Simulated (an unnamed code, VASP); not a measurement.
**Au (Au strained to the junction's net) in two plane-wave programs**

Aim: how closely do two programs agree when they are given the same cell, functional and k mesh? The structure shown is the end of the unnamed-code relaxation below.

Calculated with the unnamed code; plane waves, with VASP 6.6.1 beside it; PBE.

**1. Starting point**

Symmetry: I4/mmm, No. 139, tetragonal system. The conventional cell has a = 2.910 Å, b = 2.910 Å, c = 4.227 Å, α = 90.00°, β = 90.00°, γ = 90.00°. Nearest to Au lie 12 Au at 2.91 to 2.95 Å.

**2. The unnamed code: relaxation, PBE**

The unnamed code runs on its default PAW (the set named soft_2) files.

This run makes the geometry at which the two programs are then compared.

Contents of input.yaml:

```yaml
crystal:
  lattice:
    - [2.91, 0.0, 0.0]
    - [0.0, 2.91, 0.0]
    - [0.0, 0.0, 4.1912469734]
  atoms:
    - { symbol: Au, position: [0.0, 0.0, 0.0] }
    - { symbol: Au, position: [0.5, 0.5, 0.5] }
kpoints:
  mp_grid: { grid: [12, 12, 7] }
scf:
  occupations: { method: fermi_dirac, width: 0.1 }
  max_iter: 150
hamiltonian:
  xc: pbe
relax:
  f_tol: 0.01
  max_steps: 40
  cell: { fix: [a, b, angles] }
```

Run with:

```
$ dft run input.yaml --threads 4 --pin off --max-ram 12288MiB --backend cpu --events-out ev --progress --plain --runs-dir out
```

Numbers of over 12 decimals in the logs are rounded to 6 here.

Log:

```text
Engine: dft, aarch64-unknown-linux-gnu
Pseudopotentials: kind: paw
Pseudopotential: Au, paw, valence charge 19, recommended cutoff 420 eV (normal), Au.paw
Functional definition: PBE
  parameter kappa = 0.804
  parameter beta = 0.066725
  exchange = pbe_x(kappa = kappa, mu = beta*pi^2/3)
  correlation = pbe_c(beta = beta)
Crystal: 2 atoms, lattice volume = 35.492 Å³
Basis set: ecut = 420 eV, 675 PW (Γ), exchange–correlation on 40×40×60 points (8 copies of the dense FFT grid, shifted against one another)
Bands: 23, of which v1, the nominal top of the filled ones, is band 19 counted from 1 (18 counted from 0)
Symmetry: 32 space group operations
Space group: I4/mmm (ITA 139), of the structure as read, at distance tolerance 3.3e-5 Å
k-points: 112 of 1008
Non-local potential: Au, projectors of the file, l = 0: 3, l = 1: 2, l = 2: 2, l = 3: 1
PAW form: soft (Blöchl's): semilocal exchange-correlation on the pseudo side does not see the compensation charge
PAW one-centre angular grid: Au, 590 points (default); XC on 64 Gauss nodes
Initial density: superposition of atomic densities (neutral atoms: chi_scale 0, normalization atom), corrected by the library's trained network
Initial wavefunctions: pseudopotential atomic-orbital guess
Functional: x = pbe(κ = 0.804, μ = 0.219515), c = pbe(β = 0.066725)
SCF iter   1: F=—  HF=-26298.655379 eV  |F-HF|=—  |Δ(HF+E_count)|=         —  Δρ=1.46e-3  dr2=1.11e-4  ethr=1.77e-3  ⟨swp⟩=4.7  Hψ=9537  notcnv=0
preconditioner: auto → Kerker (q_TF=auto, 2.760 Å⁻¹)  [metal: Δε(μ)=0.120 eV  Ē_g=10.642 eV  σ=0.100 eV  W_gap=0.28  n_scr=14 (ndim 8)  ℏωp=29.2 eV  f_vac=0.000  D(μ)=0.61/eV (n_scr^D=2)]
SCF iter   2: F=—  HF=-26298.656676 eV  |F-HF|=—  |Δ(HF+E_count)|=   1.30e-3  Δρ=8.24e-4  dr2=4.06e-5  ethr=2.92e-7  ⟨swp⟩=2.9  Hψ=6207  notcnv=0
SCF iter   3: F=—  HF=-26298.656827 eV  |F-HF|=—  |Δ(HF+E_count)|=   1.51e-4  Δρ=5.66e-5  dr2=5.45e-7  ethr=1.07e-7  ⟨swp⟩=2.0  Hψ=3818  notcnv=0
SCF iter   4: F=—  HF=-26298.656827 eV  |F-HF|=—  |Δ(HF+E_count)|=   2.49e-7  Δρ=1.93e-5  dr2=1.03e-7  ethr=1.44e-9  ⟨swp⟩=1.0  Hψ=2574  notcnv=0
iter 5 did not close the SCF: its close was put off for the readings that it lacked (scf_convergence_deferred on its scf_iter line)
SCF iter   5: F=-26298.656827 eV  HF=-26298.656827 eV  |F-HF|=2.55e-9  |Δ(HF+E_count)|=   2.84e-8  Δρ=4.69e-6  dr2=4.47e-9  ethr=2.72e-10  ⟨swp⟩=1.0  Hψ=2571  notcnv=0
SCF iter   6: F=-26298.656827 eV  HF=-26298.656827 eV  |F-HF|=3.27e-11  |Δ(HF+E_count)|=   2.90e-9  Δρ=5.71e-7  dr2=8.38e-11  ethr=1.18e-11  ⟨swp⟩=1.8  Hψ=7690  notcnv=0
SCF 1 converged in 6 iterations: F = -26298.656827 eV  dr2 = 8.38e-11
  greatest PAW one-centre occupation: 1.000 electrons in one spin orbital (limit 2), on the Au atom at site 1 (counted from 0), in its partial waves of l = 0
relax step   1: F+E_penalty+E_count = -26298.65682698 eV  Δ(F+E_penalty+E_count) = +0.000e0 eV  max|allowed force component| = 3.629e-29 eV/Å  Δτ_max = 0.0000 Å  P = +1.856 GPa  Ω = 35.492 Å³  fix = [a, b, alpha, beta, gamma]  reactions: a +2.118, b +2.118 GPa  (6 SCF iters, dr2 threshold 1.00e-7 eV, accepted)
[...]
relax step   2: F+E_penalty+E_count = -26298.65744661 eV  Δ(F+E_penalty+E_count) = -6.196e-4 eV  max|allowed force component| = 5.542e-29 eV/Å  Δτ_max = 0.0000 Å  P = -0.037 GPa  Ω = 35.961 Å³  energy of the carried Pulay correction = -1.583e-4 eV  fix = [a, b, alpha, beta, gamma]  reactions: a +0.322, b +0.322 GPa  (4 SCF iters, dr2 threshold 2.00e-7 eV, accepted)
[...]
relax step   3: F+E_penalty+E_count = -26298.65792332 eV  Δ(F+E_penalty+E_count) = -4.767e-4 eV  max|allowed force component| = 8.677e-30 eV/Å  Δτ_max = 0.0000 Å  P = +0.627 GPa  Ω = 35.791 Å³  energy of the carried Pulay correction = -1.011e-4 eV  fix = [a, b, alpha, beta, gamma]  reactions: a +0.956, b +0.956 GPa  (4 SCF iters, dr2 threshold 2.00e-7 eV, accepted)
[...]
relax step   4: F+E_penalty+E_count = -26298.65802732 eV  Δ(F+E_penalty+E_count) = -1.040e-4 eV  max|allowed force component| = 8.283e-30 eV/Å  Δτ_max = 0.0000 Å  P = +0.626 GPa  Ω = 35.791 Å³  fix = [a, b, alpha, beta, gamma]  reactions: a +0.954, b +0.954 GPa  stress off target by 3.18e-2 GPa on what of the cell is left free  SCF on the basis re-selected at this cell (its energy is not comparable with the rows above)  (5 SCF iters)
basis re-selected at this cell: Δ(F+E_penalty+E_count) = -1.040e-4 eV, ΔP = -0.002 GPa vs the last step (what re-selecting the basis moved, of the pressure what is left beyond the Pulay correction that the steps carried, after the strain that the cell walked since its last selection, with what the two solves' SCF thresholds leave and, on support functions, any second-order correction that the steps lacked; it is no m [...]
SCF converged after 5 iterations
Free energy (F): -26298.658027 eV
Harris-Foulkes:  -26298.658027 eV  (|F-HF|=7.28e-12)
Internal energy: -26298.636832 eV  (E = F + TS)
E sigma→0 (E₀):  -26298.647430 eV
Entropy (-TS):   -0.021195 eV (-10.598 meV/atom)
Fermi energy:    19.321469 eV
--- Per-component energies (eV) ---
  E_band       = -455.854525
  E_kinetic    = 1208.353289
  E_local      = -3553.508348  (includes V_loc(G=0)·N_el)
  E_nonlocal   = 148.726554
  E_hartree    = 1506.684245
  E_xc         = -455.402160
  E_vxc        = -549.628053  (∫ρ·V_xc dr)
  E_paw        = -19413.488290  (= ΣΔE_a)
  E_vpaw       = -723.169244  (= ΣTr[D̂ρ^β])
  E_aug_tail   = 0.002838  (compensation charges beyond the density's cutoff)
  E_ewald      = -5740.004960
  E_smearing   = -0.021195  (= −TS)
  E_closure    = -0.000000  (closes the sum)
  Σ components = -26298.658027   (vs F -26298.658027, Δ=0.00e0)
--- Forces (eV/Å), atoms counted from 1 ---
  atom   1  Au    -0.00000000     0.00000000     0.00000000
  atom   2  Au     0.00000000     0.00000000     0.00000000
  max |Σ_I F_I| component: 3.16e-30 eV/Å
--- Stress (GPa, compression-positive) ---
        0.954379       0.000000      -0.000000
        0.000000       0.954379       0.000000
       -0.000000       0.000000      -0.031824
  P = ⅓ Tr σ = 0.6256 GPa (6.256 kbar)
--- Relaxed structure (3 steps of the walk, 3 accepted, 1 SCFs on fresh bases) ---
  F+E_penalty+E_count = -26298.65802732 eV   max|allowed force component| = 8.283e-30 eV/Å   (the final SCF, on the basis selected at the relaxed cell)
  cell:  # Å, volume = 35.7909 Å³
    - [2.91, 0, 0]
    - [0, 2.91, 0]
    - [0, 0, 4.226554]
  atoms:
    - { symbol: Au, position: [0.0, 0.0, 0.0] }
    - { symbol: Au, position: [0.5, 0.5, 0.500000] }
```

Elapsed: 3.8 s, on 4 threads of Arm Neoverse V1, shared host; peak memory 0.37 GiB.

In the SCF lines HF is the Harris–Foulkes energy and dr2 the Hartree energy of the density residual, in eV; the loop may stop once dr2 is under the threshold and the program's other checks hold. Hψ counts applications of the Hamiltonian.

**3. VASP: single point, PBE**

The same cell, functional, mesh and smearing now go to VASP, with its own data sets.

Lines of VASP's logs that name or quote its potential files are left out.

Contents of INCAR:

```
PREC = Accurate
ENCUT = 520
EDIFF = 1E-6
ISMEAR = -1
SIGMA = 0.1
LREAL = F
LASPH = T
NELM = 80
ALGO = Normal
ISIF = 2
LWAVE = F
LCHARG = T
GGA = PE
LELF = T
LVHAR = T
NBANDS = 18
```

Contents of POSCAR:

```
Au
1.0
    2.9100000000      0.0000000000      0.0000000000
    0.0000000000      2.9100000000      0.0000000000
    0.0000000000      0.0000000000      4.2265539890
Au
2
Direct
    0.0000000000      0.0000000000      0.0000000000
    0.5000000000      0.5000000000      0.5000000000
```

Contents of KPOINTS:

```
Automatic mesh
0
Gamma
  12 12 7
```

The projector-augmented-wave data sets are Au (PBE family, release 64).

Run with:

```
$ mpirun -np 1 vasp_std > vasp.out
```

Log:

```text
[banner, memory and clock lines left out]
POSCAR found type information on POSCAR Au
 POSCAR found :  1 types and       2 ions
 LDA part: xc-table for (Slater+PW92), standard interpolation
 POSCAR, INCAR and KPOINTS ok, starting setup
 FFT: planning ... GRIDC
 FFT: planning ... GRID_SOFT
 FFT: planning ... GRID
 WAVECAR not read
 entering main loop
N       E                     dE             d eps       ncg     rms          rms(c)
DAV:   1     0.123871699462E+03    0.12387E+03   -0.11435E+04  4168   0.116E+03
DAV:   2    -0.481120261929E+01   -0.12868E+03   -0.12271E+03  4266   0.258E+02
DAV:   3    -0.696350870847E+01   -0.21523E+01   -0.21399E+01  4710   0.336E+01
DAV:   4    -0.697357520857E+01   -0.10067E-01   -0.10065E-01  4418   0.245E+00
DAV:   5    -0.697366923013E+01   -0.94022E-04   -0.94021E-04  4474   0.250E-01    0.114E+01
DAV:   6    -0.647863498165E+01    0.49503E+00   -0.95287E-01  4198   0.891E+00    0.744E+00
DAV:   7    -0.644747606718E+01    0.31159E-01   -0.87497E-02  4428   0.268E+00    0.342E+00
DAV:   8    -0.644388623272E+01    0.35898E-02   -0.58193E-03  4306   0.595E-01    0.342E-01
DAV:   9    -0.644385931977E+01    0.26913E-04   -0.33241E-05  4586   0.482E-02    0.261E-02
DAV:  10    -0.644387447093E+01   -0.15151E-04   -0.71646E-06  4416   0.261E-02    0.784E-03
DAV:  11    -0.644387406965E+01    0.40128E-06   -0.12915E-07  2330   0.280E-03
   1 F= -.64438741E+01 E0= -.64333158E+01  d E =-.211164E-01
```

Hardware: 1 MPI rank of an x86-64 processor (model not recorded), shared host.

From OUTCAR (step 3):

```text
 ion  position               nearest neighbor table
   1  0.000  0.000  0.000-   2 2.95   2 2.95   2 2.95   2 2.95   2 2.95   2 2.95   2 2.95   2 2.95

   2  0.500  0.500  0.500-   1 2.95   1 2.95   1 2.95   1 2.95   1 2.95   1 2.95   1 2.95   1 2.95

   2 primitive cells build up your supercell.

   2 primitive cells build up your supercell.

----------------------------------------------------------------------------------------

  volume of cell :      17.8954

  direct lattice vectors                    reciprocal lattice vectors
     1.455000000 -1.455000000 -2.113276994     0.343642612  0.000000000 -0.236599367
    -1.455000000  1.455000000 -2.113276995     0.000000000  0.343642612 -0.236599367
     1.455000000  1.455000000  2.113276995     0.343642612  0.343642612  0.000000000

 Following reciprocal coordinates:
            Coordinates               Weight
  0.000000  0.000000  0.000000      1.000000
  0.083333  0.000000  0.000000      4.000000
  0.166667  0.000000  0.000000      4.000000
  0.250000  0.000000  0.000000      4.000000
  0.333333  0.000000  0.000000      4.000000
  0.416667  0.000000  0.000000      4.000000
  0.500000  0.000000  0.000000      2.000000
  0.083333  0.083333  0.000000      4.000000
  0.166667  0.083333  0.000000      8.000000
  0.250000  0.083333  0.000000      8.000000
  0.333333  0.083333  0.000000      8.000000
  0.416667  0.083333  0.000000      8.000000
  0.500000  0.083333  0.000000      4.000000
  0.166667  0.166667  0.000000      4.000000
  0.250000  0.166667  0.000000      8.000000
[...]
13      16.6409      0.00000
     14      16.6409      0.00000
     15      18.4074      0.00000
     16      18.4074      0.00000
     17      23.8722      0.00000
     18      23.8722      0.00000

 k-point    14 :       0.1667    0.1667    0.0000
  band No.  band energies     occupation
      1       0.5330      2.00000
      2       2.7523      2.00000
      3       3.0147      2.00000
      4       3.7561      2.00000
      5       4.6595      2.00000
      6       4.8074      2.00000
      7       4.8698      2.00000
      8       5.1395      2.00000
      9       5.8301      2.00000
     10       5.8973      2.00000
     11       6.9949      2.00000
     12      12.5856      0.00000
     13      13.1198      0.00000
     14      16.9545      0.00000
     15      17.9746      0.00000
     16      24.5208      0.00000
     17      24.9366      0.00000
     18      25.1950      0.00000

 k-point    15 :       0.2500    0.1667    0.0000
  band No.  band energies     occupation
      1       1.1826      2.00000
      2       3.0053      2.00000
      3       3.4209      2.00000
      4       3.5178      2.00000
      5       4.2846      2.00000
      6       4.7218      2.00000
      7       5.0725      2.00000
      8       5.2090      2.00000
      9       5.6236      2.00000
     10       5.9860      2.00000
     11       6.9139      2.00000
     12      12.7815      0.00000
     13      13.7709      0.00000
     14      15.6719      0.00000
     15      18.5608      0.00000
     16      23.0455      0.00000
     17      23.6707      0.00000
     18      25.5184      0.00000

 k-point    16 :       0.3333    0.1667    0.0000
  band No.  band energies     occupation
      1       1.9220      2.00000
      2       3.2375      2.00000
      3       3.3236      2.00000
      4       3.7043      2.00000
      5       3.7947      2.00000
      6       4.4705      2.00000
      7       5.3847      2.00000
      8       5.5596      2.00000
      9       5.5612      2.00000
     10       6.4233      2.00000
     11       6.7105      2.00000
     12      11.7606      0.00000
     13      15.0514      0.00000
     14      15.1949      0.00000
     15      19.6024      0.00000
     16      20.7614      0.00000
     17      21.9949      0.00000
     18      24.7970      0.00000

 [... further k-points ...]

------------------------ aborting loop because EDIFF is reached ----------------------------------------

  FORCE on cell =-STRESS in cart. coord.  units (eV):
  Direction    XX          YY          ZZ          XY          YZ          ZX
  --------------------------------------------------------------------------------------
  augment   135.57751   135.57751   135.69392    -0.00000    -0.00000     0.00000
  -------------------------------------------------------------------------------------
  Total        0.1625519      0.1625519     -0.0636505      0.0000000     -0.0000000     -0.0000000
  in kB        7.2766268      7.2766268     -2.8493103      0.0000000     -0.0000000     -0.0000000
  external PRESSURE =       3.9013144 kB  Pullay stress =       0.0000000 kB

 VOLUME and BASIS-vectors are now :
 -----------------------------------------------------------------------------
  energy-cutoff  :      520.00
  volume of cell :       35.79
      direct lattice vectors                 reciprocal lattice vectors
     2.910000000  0.000000000  0.000000000     0.343642612  0.000000000  0.000000000
     0.000000000  2.910000000  0.000000000     0.000000000  0.343642612  0.000000000
     0.000000000  0.000000000  4.226553989     0.000000000  0.000000000  0.236599367

 POSITION                                       TOTAL-FORCE (eV/Angst)
 -----------------------------------------------------------------------------------
      0.00000      0.00000      0.00000        -0.000000      0.000000      0.000000
      1.45500      1.45500      2.11328         0.000000     -0.000000     -0.000000
 -----------------------------------------------------------------------------------
    total drift:                                0.000000      0.000000     -0.000000

  FREE ENERGIE OF THE ION-ELECTRON SYSTEM (eV)
  ---------------------------------------------------
  free  energy   TOTEN  =        -6.4438740697 eV

  energy  without entropy=       -6.4227576218  energy(sigma->0) =       -6.43331585

[... 8 further parts left out ...]
```

The run ends at a pressure of 0.39 GPa.

**4. Side by side**

Known differences besides the potentials themselves: the data sets hold 38 valence electrons in the unnamed code (on its default PAW (the set named soft_2) files) and 22 in VASP; the cutoff is 420 eV in the unnamed code and 520 eV in VASP; the unnamed code's pressure holds a Pulay correction, VASP's none. Total energies have different zeros and are not compared.

The two programs side by side:

```
      quantity  unnamed  VASP  difference
pressure (GPa)    0.63  0.39       +0.24
```

**5. Outcome**

```json
{
  "difference in pressure (single point, PBE)": "0.24 GPa"
}
```

What this shows: The difference in pressure is 0.24 GPa (single point, PBE), within the 1 GPa picked in this series as the mark of a large difference. The data sets hold unlike numbers of valence electrons (38 in the unnamed code and 22 in VASP), so part of the differences may come from the potentials. 1 further pair of this series is not shown here. Such differences can come from data sets, numerical settings and the points named under the comparisons, not from the functional's error against experiment.

[Lines on the potential files, build, host, timing and source positions are cut from VASP's logs without a mark.]

[Logs are printed without paths, hosts, clocks, repeated set-up lines and the standing remarks that a program may print on its own settings, such as how far it seeks lower states.]

[Hosts, paths, dates, database ids (printed as entryN), source tags and the programs' standing remarks are cut or masked in the printed files.]

[VASP runs that did not converge can be left out without a line of their own.]
